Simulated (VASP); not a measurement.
OSZICAR of a VASP run on CsBr (CsCl type):

**OSZICAR**
```
       N       E                     dE             d eps       ncg     rms          rms(c)
DAV:   1     0.836208842725E+02    0.83621E+02   -0.56668E+03   480   0.917E+02
DAV:   2    -0.563973266203E+00   -0.84185E+02   -0.79310E+02   716   0.167E+02
DAV:   3    -0.621884741921E+01   -0.56549E+01   -0.56406E+01   592   0.492E+01
DAV:   4    -0.626880365500E+01   -0.49956E-01   -0.49938E-01   556   0.566E+00
DAV:   5    -0.626923428452E+01   -0.43063E-03   -0.43058E-03   604   0.506E-01    0.180E+00
DAV:   6    -0.625561767570E+01    0.13617E-01   -0.63780E-04   560   0.144E-01    0.175E+00
DAV:   7    -0.624281732587E+01    0.12800E-01   -0.68578E-04   588   0.132E-01    0.170E+00
DAV:   8    -0.623079879831E+01    0.12019E-01   -0.59471E-04   544   0.123E-01    0.165E+00
DAV:   9    -0.621950023561E+01    0.11299E-01   -0.54228E-04   572   0.118E-01    0.160E+00
DAV:  10    -0.620886972807E+01    0.10631E-01   -0.51500E-04   548   0.115E-01    0.155E+00
DAV:  11    -0.619886111892E+01    0.10009E-01   -0.47896E-04   560   0.111E-01    0.151E+00
DAV:  12    -0.618943062316E+01    0.94305E-02   -0.44509E-04   540   0.107E-01    0.147E+00
DAV:  13    -0.618053846198E+01    0.88922E-02   -0.42073E-04   548   0.104E-01    0.143E+00
DAV:  14    -0.617214846664E+01    0.83900E-02   -0.39295E-04   536   0.101E-01    0.139E+00
DAV:  15    -0.616422668354E+01    0.79218E-02   -0.36717E-04   548   0.973E-02    0.135E+00
DAV:  16    -0.615674210696E+01    0.74846E-02   -0.34633E-04   540   0.944E-02    0.131E+00
DAV:  17    -0.614966628966E+01    0.70758E-02   -0.32452E-04   544   0.915E-02    0.128E+00
DAV:  18    -0.614297266674E+01    0.66936E-02   -0.30423E-04   540   0.887E-02    0.125E+00
DAV:  19    -0.613663682900E+01    0.63358E-02   -0.28683E-04   548   0.862E-02    0.121E+00
DAV:  20    -0.613063627985E+01    0.60005E-02   -0.26951E-04   536   0.836E-02    0.118E+00
DAV:  21    -0.612495004114E+01    0.56862E-02   -0.25335E-04   540   0.812E-02    0.115E+00
DAV:  22    -0.611955874962E+01    0.53913E-02   -0.23893E-04   548   0.789E-02    0.113E+00
DAV:  23    -0.611444447553E+01    0.51143E-02   -0.22507E-04   548   0.767E-02    0.110E+00
DAV:  24    -0.610959052210E+01    0.48540E-02   -0.21205E-04   540   0.745E-02    0.107E+00
DAV:  25    -0.610498139183E+01    0.46091E-02   -0.20017E-04   552   0.725E-02    0.105E+00
DAV:  26    -0.610060269641E+01    0.43787E-02   -0.18894E-04   544   0.705E-02    0.102E+00
DAV:  27    -0.609644101971E+01    0.41617E-02   -0.17839E-04   548   0.686E-02    0.998E-01
DAV:  28    -0.609248387131E+01    0.39571E-02   -0.16860E-04   548   0.668E-02    0.975E-01
DAV:  29    -0.608871961155E+01    0.37643E-02   -0.15943E-04   552   0.651E-02    0.952E-01
DAV:  30    -0.608513737651E+01    0.35822E-02   -0.15079E-04   540   0.634E-02    0.931E-01
DAV:  31    -0.608172701733E+01    0.34104E-02   -0.14274E-04   556   0.617E-02    0.910E-01
DAV:  32    -0.607847905306E+01    0.32480E-02   -0.13519E-04   548   0.602E-02    0.889E-01
DAV:  33    -0.607538461499E+01    0.30944E-02   -0.12809E-04   548   0.587E-02    0.870E-01
DAV:  34    -0.607243539887E+01    0.29492E-02   -0.12143E-04   552   0.572E-02    0.851E-01
DAV:  35    -0.606962362585E+01    0.28118E-02   -0.11519E-04   548   0.558E-02    0.832E-01
DAV:  36    -0.606694200434E+01    0.26816E-02   -0.10931E-04   552   0.545E-02    0.814E-01
DAV:  37    -0.606438369082E+01    0.25583E-02   -0.10379E-04   548   0.532E-02    0.797E-01
DAV:  38    -0.606194226073E+01    0.24414E-02   -0.98601E-05   556   0.519E-02    0.780E-01
DAV:  39    -0.605961167860E+01    0.23306E-02   -0.93711E-05   548   0.507E-02    0.764E-01
DAV:  40    -0.605738626819E+01    0.22254E-02   -0.89107E-05   560   0.495E-02    0.748E-01
DAV:  41    -0.605526068963E+01    0.21256E-02   -0.84772E-05   548   0.484E-02    0.733E-01
DAV:  42    -0.605322991616E+01    0.20308E-02   -0.80682E-05   552   0.473E-02    0.718E-01
DAV:  43    -0.605128921143E+01    0.19407E-02   -0.76825E-05   552   0.462E-02    0.703E-01
DAV:  44    -0.604943411066E+01    0.18551E-02   -0.73188E-05   552   0.452E-02    0.689E-01
DAV:  45    -0.604766040365E+01    0.17737E-02   -0.69750E-05   548   0.442E-02    0.675E-01
DAV:  46    -0.604596411589E+01    0.16963E-02   -0.66503E-05   552   0.432E-02    0.662E-01
DAV:  47    -0.604434149477E+01    0.16226E-02   -0.63434E-05   552   0.423E-02    0.649E-01
DAV:  48    -0.604278899483E+01    0.15525E-02   -0.60533E-05   552   0.414E-02    0.636E-01
DAV:  49    -0.604130326455E+01    0.14857E-02   -0.57786E-05   552   0.405E-02    0.624E-01
DAV:  50    -0.603988113377E+01    0.14221E-02   -0.55186E-05   552   0.397E-02    0.612E-01
DAV:  51    -0.603851960294E+01    0.13615E-02   -0.52724E-05   552   0.389E-02    0.600E-01
DAV:  52    -0.603721583206E+01    0.13038E-02   -0.50391E-05   556   0.381E-02    0.589E-01
DAV:  53    -0.603596713155E+01    0.12487E-02   -0.48178E-05   556   0.373E-02    0.578E-01
DAV:  54    -0.603477095685E+01    0.11962E-02   -0.45858E-05   556   0.365E-02    0.567E-01
DAV:  55    -0.603362488068E+01    0.11461E-02   -0.43908E-05   548   0.358E-02    0.556E-01
DAV:  56    -0.603252661852E+01    0.10983E-02   -0.42020E-05   556   0.351E-02    0.546E-01
DAV:  57    -0.603147399502E+01    0.10526E-02   -0.40231E-05   552   0.344E-02    0.536E-01
DAV:  58    -0.603046494590E+01    0.10090E-02   -0.38531E-05   560   0.337E-02    0.526E-01
DAV:  59    -0.602949751128E+01    0.96743E-03   -0.36914E-05   552   0.331E-02    0.517E-01
DAV:  60    -0.602856982920E+01    0.92768E-03   -0.35377E-05   560   0.325E-02    0.507E-01
DAV:  61    -0.602768013004E+01    0.88970E-03   -0.33913E-05   556   0.318E-02    0.498E-01
DAV:  62    -0.602682673196E+01    0.85340E-03   -0.32520E-05   560   0.312E-02    0.489E-01
DAV:  63    -0.602600803546E+01    0.81870E-03   -0.31193E-05   556   0.307E-02    0.481E-01
DAV:  64    -0.602522251881E+01    0.78552E-03   -0.29929E-05   560   0.301E-02    0.472E-01
DAV:  65    -0.602446873406E+01    0.75378E-03   -0.28724E-05   556   0.295E-02    0.464E-01
DAV:  66    -0.602374530287E+01    0.72343E-03   -0.27574E-05   560   0.290E-02    0.456E-01
DAV:  67    -0.602305091280E+01    0.69439E-03   -0.26478E-05   556   0.284E-02    0.448E-01
DAV:  68    -0.602238431375E+01    0.66660E-03   -0.25431E-05   560   0.279E-02    0.440E-01
DAV:  69    -0.602174431473E+01    0.64000E-03   -0.24432E-05   556   0.274E-02    0.432E-01
DAV:  70    -0.602112978054E+01    0.61453E-03   -0.23478E-05   560   0.269E-02    0.425E-01
DAV:  71    -0.602053962917E+01    0.59015E-03   -0.22566E-05   556   0.265E-02    0.418E-01
DAV:  72    -0.601997282858E+01    0.56680E-03   -0.21695E-05   560   0.260E-02    0.411E-01
DAV:  73    -0.601942839482E+01    0.54443E-03   -0.20862E-05   556   0.255E-02    0.404E-01
DAV:  74    -0.601890538862E+01    0.52301E-03   -0.20065E-05   560   0.251E-02    0.397E-01
DAV:  75    -0.601840291417E+01    0.50247E-03   -0.19303E-05   556   0.246E-02    0.390E-01
DAV:  76    -0.601792011583E+01    0.48280E-03   -0.18573E-05   560   0.242E-02    0.384E-01
DAV:  77    -0.601745617713E+01    0.46394E-03   -0.17874E-05   556   0.238E-02    0.377E-01
DAV:  78    -0.601701031804E+01    0.44586E-03   -0.17205E-05   560   0.234E-02    0.371E-01
DAV:  79    -0.601658179372E+01    0.42852E-03   -0.16565E-05   556   0.230E-02    0.365E-01
DAV:  80    -0.601616989216E+01    0.41190E-03   -0.15951E-05   560   0.226E-02    0.359E-01
DAV:  81    -0.601577393594E+01    0.39596E-03   -0.15389E-05   564   0.222E-02    0.353E-01
DAV:  82    -0.601539326503E+01    0.38067E-03   -0.14773E-05   560   0.218E-02    0.347E-01
DAV:  83    -0.601502726138E+01    0.36600E-03   -0.14302E-05   552   0.215E-02    0.341E-01
DAV:  84    -0.601467534476E+01    0.35192E-03   -0.13769E-05   568   0.211E-02    0.336E-01
DAV:  85    -0.601433693017E+01    0.33841E-03   -0.13216E-05   552   0.208E-02    0.330E-01
DAV:  86    -0.601401147637E+01    0.32545E-03   -0.12802E-05   560   0.204E-02    0.325E-01
DAV:  87    -0.601369847582E+01    0.31300E-03   -0.12331E-05   560   0.201E-02    0.320E-01
DAV:  88    -0.601339741573E+01    0.30106E-03   -0.11841E-05   560   0.197E-02    0.315E-01
DAV:  89    -0.601310782173E+01    0.28959E-03   -0.11475E-05   552   0.194E-02    0.310E-01
DAV:  90    -0.601282924915E+01    0.27857E-03   -0.11057E-05   568   0.191E-02    0.305E-01
DAV:  91    -0.601256124768E+01    0.26800E-03   -0.10622E-05   552   0.188E-02    0.300E-01
DAV:  92    -0.601230340172E+01    0.25785E-03   -0.10306E-05   568   0.185E-02    0.295E-01
DAV:  93    -0.601205531811E+01    0.24808E-03   -0.99195E-06   560   0.182E-02    0.290E-01
DAV:  94    -0.601181660174E+01    0.23872E-03   -0.95537E-06   560   0.179E-02    0.286E-01
DAV:  95    -0.601158689094E+01    0.22971E-03   -0.92625E-06   560   0.176E-02    0.281E-01
DAV:  96    -0.601136583757E+01    0.22105E-03   -0.89152E-06   568   0.173E-02    0.277E-01
DAV:  97    -0.601115309372E+01    0.21274E-03   -0.85903E-06   552   0.170E-02    0.272E-01
DAV:  98    -0.601094834093E+01    0.20475E-03   -0.83313E-06   568   0.168E-02    0.268E-01
DAV:  99    -0.601075127279E+01    0.19707E-03   -0.80213E-06   560   0.165E-02    0.264E-01
DAV: 100    -0.601056158217E+01    0.18969E-03   -0.77319E-06   560   0.162E-02
   1 F= -.60105616E+01 E0= -.60105616E+01  d E =-.379905E-18
```

### Question
Which electronic solver shows in the log?

### Answer
It is blocked Davidson (ALGO = Normal, or the opening steps of other solvers). The INCAR had ALGO = Normal.

### Question
Can the final energy be trusted as converged?

### Answer
The run did not converge; its last values are not results. It stopped with EDIFF = 1E-6, NELM = 100 (PBE GGA, plane waves, VASP's PBE PAW potentials (set 64)).

The compound is CsBr in the CsCl type structure. The cell was not relaxed at this level. The run is one of a series of settings (AMIX = 0.05, BMIX = 3.0, IMIX = 1 against the base run), some of them coarse on purpose.
